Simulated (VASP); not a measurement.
Computed with r2SCAN meta-GGA, VASP's PBE PAW potentials (set 64) (plane waves; VASP).

A VASP calculation is set up with these files.

### KPOINTS
```
Regular mesh
0
Gamma
15 15 8
```

**POSCAR**
```
Co
1
    2.4626746740     0.0000000000    -0.0000000000
   -1.2313373370     2.1327390285    -0.0000000000
   -0.0000000000     0.0000000000     4.0147450362
Co
2
Direct
  0.3333330000   0.6666670000   0.2500000000
  0.6666670000   0.3333330000   0.7500000000
```

**INCAR**
```
# general
SYSTEM   =  Co
PREC     =  Accurate
ENCUT    =  400
LREAL    =  .False.   # projection in real space or not
LASPH    =  .True.   # aspherical one-centre terms

# electronic loop
EDIFF    =  1E-8   # SCF stop (eV)
NELM     =  100   # most electronic steps
ALGO     =  Normal   # blocked Davidson
LMAXMIX  =  4
LMIXTAU  =  .True.

# smearing
ISMEAR   =  1
SIGMA    =  0.1   # width (eV)

# functional
METAGGA  =  R2SCAN

# spin
ISPIN    =  2

# ions
IBRION   =  1   # quasi-Newton
NSW      =  30   # most ionic steps
ISIF     =  2
EDIFFG   =  -0.001

# output
LWAVE    =  .False.
LCHARG   =  .False.
LORBIT   =  10
```

POTCAR, in this order: Co (PBE.64 set). Program: vasp_std. The INCAR's line for the spin-polarised start is left out here.

What VASP printed:

**OSZICAR**
```
       N       E                     dE             d eps       ncg     rms          rms(c)
DAV:   1     0.572968377092E+02    0.57297E+02   -0.72416E+03  8308   0.136E+03
DAV:   2    -0.294383198460E+02   -0.86735E+02   -0.80452E+02  8128   0.244E+02
DAV:   3    -0.314466323398E+02   -0.20083E+01   -0.19708E+01  9682   0.523E+01
DAV:   4    -0.314830593619E+02   -0.36427E-01   -0.36419E-01 11818   0.517E+00
DAV:   5    -0.314832639517E+02   -0.20459E-03   -0.20459E-03 10013   0.411E-01    0.179E+01
DAV:   6    -0.271852526152E+02    0.42980E+01   -0.23232E+01  9066   0.101E+02    0.102E+01
DAV:   7    -0.264155880760E+02    0.76966E+00   -0.27208E+00  9598   0.329E+01    0.535E+00
DAV:   8    -0.264346207082E+02   -0.19033E-01   -0.82145E-02 11053   0.279E+00    0.205E+00
DAV:   9    -0.264145587207E+02    0.20062E-01   -0.15116E-02 10755   0.186E+00    0.676E-01
DAV:  10    -0.264114083463E+02    0.31504E-02   -0.12463E-02 10556   0.205E+00    0.274E-01
DAV:  11    -0.264114297797E+02   -0.21433E-04   -0.84102E-04  9709   0.476E-01    0.141E-01
DAV:  12    -0.264114176702E+02    0.12110E-04   -0.40427E-05 12342   0.109E-01    0.922E-02
DAV:  13    -0.264114429978E+02   -0.25328E-04   -0.10678E-04 10475   0.184E-01    0.298E-02
DAV:  14    -0.264114403671E+02    0.26307E-05   -0.83301E-06 10429   0.563E-02    0.422E-03
DAV:  15    -0.264114399416E+02    0.42548E-06   -0.22297E-07  9911   0.415E-03    0.265E-03
DAV:  16    -0.264114400215E+02   -0.79839E-07   -0.33163E-07 11146   0.104E-02    0.243E-03
DAV:  17    -0.264114396527E+02    0.36873E-06   -0.60953E-08  9516   0.480E-03    0.253E-04
DAV:  18    -0.264114395760E+02    0.76777E-07   -0.61301E-09  4561   0.128E-03    0.343E-04
DAV:  19    -0.264114395609E+02    0.15040E-07   -0.21734E-09  4491   0.800E-04    0.919E-05
DAV:  20    -0.264114395707E+02   -0.98237E-08   -0.40157E-10  4456   0.208E-04
   1 F= -.26411440E+02 E0= -.26411371E+02  d E =-.264114E+02  mag=     3.3693
```

File OUTCAR:
```
------------------------ aborting loop because EDIFF is reached ----------------------------------------
  FORCE on cell =-STRESS in cart. coord.  units (eV):
  Direction    XX          YY          ZZ          XY          YZ          ZX
  --------------------------------------------------------------------------------------
  Total       -0.0004127     -0.0004127      0.0082070      0.0000000     -0.0000000      0.0000000
  in kB       -0.0313604     -0.0313604      0.6235773      0.0000000     -0.0000000      0.0000000
  external PRESSURE =       0.1869522 kB  Pullay stress =       0.0000000 kB
  volume of cell :       21.09
      direct lattice vectors                 reciprocal lattice vectors
     2.462674674  0.000000000  0.000000000     0.406062567  0.234440310  0.000000000
    -1.231337337  2.132739029  0.000000000     0.000000000  0.468880621  0.000000000
     0.000000000  0.000000000  4.014745036     0.000000000  0.000000000  0.249081820
 POSITION                                       TOTAL-FORCE (eV/Angst)
 -----------------------------------------------------------------------------------
     -0.00000      1.42183      1.00369         0.000000      0.000000      0.000000
      1.23134      0.71091      3.01106        -0.000000      0.000000      0.000000
 -----------------------------------------------------------------------------------
    total drift:                                0.000005     -0.000003     -0.000028
  FREE ENERGIE OF THE ION-ELECTRON SYSTEM (eV)
  ---------------------------------------------------
  free  energy   TOTEN  =       -26.4114395707 eV

  energy  without entropy=      -26.4112350424  energy(sigma->0) =      -26.41137139

 total charge

# of ion       s       p       d       tot
------------------------------------------
    1        0.521   0.583   7.248   8.352
    2        0.521   0.583   7.248   8.352
--------------------------------------------------
tot          1.041   1.166  14.496  16.703

 magnetization (x)

# of ion       s       p       d       tot
------------------------------------------
    1       -0.016  -0.093   1.854   1.746
    2       -0.016  -0.093   1.854   1.746
--------------------------------------------------
tot         -0.031  -0.186   3.708   3.492

 reached required accuracy - stopping structural energy minimisation
```
(Selected blocks of OUTCAR.)

The run has a spin-polarised start.

The structure comes from a computed database's Co entry (P6_3/mmc); how it stands against other phases isn't given here. It was relaxed first. The start is the result of an earlier pass.
